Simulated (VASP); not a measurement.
The cell holds one CaSe (rock salt) (110) slab, with vacuum along c, ions free to move until forces fall under 0.03 eV/Å, no reconstruction beyond this cell, dipole correction on. Ionisation potential and electron affinity count from the cell's own band edges, surface states included.

```xyz
12
Lattice="4.2175 0.0000 0.0000 0.0000 5.9645 0.0000 0.0000 0.0000 27.7652" Properties=species:S:1:pos:R:3 pbc="T T T"
Ca     0.0000     0.0000     8.8265
Ca     2.1088     2.9822    10.5690
Ca     0.0000     0.0000    12.9060
Ca     2.1088     2.9822    14.8592
Ca     0.0000     0.0000    17.1962
Ca     2.1088     2.9822    18.9387
Se     2.1088     0.0000    10.7289
Se     0.0000     2.9822     8.5545
Se     2.1088     0.0000    14.9632
Se     0.0000     2.9822    12.8020
Se     2.1088     0.0000    19.2107
Se     0.0000     2.9822    17.0363
```

All values below come from PBE GGA, VASP's PBE PAW potentials (set 64) (plane waves; VASP). Settings: 400 eV cut-off, 5×4×1 Γ-centred mesh, Gaussian smearing of 0.050 eV, potentials Ca_sv Se.

Slab and bulk use different k-meshes, so the surface energy is good to a few per cent at best.

### Question
Predict its surface energy, ionisation potential, electron affinity.

### Answer

```
Property                 Result
--------------------  ---------
surface energy        0.77 J/m²
ionisation potential    4.44 eV
electron affinity       2.49 eV
```

The cell is a thin slab with vacuum, built from CaSe (rock salt): (110) face.
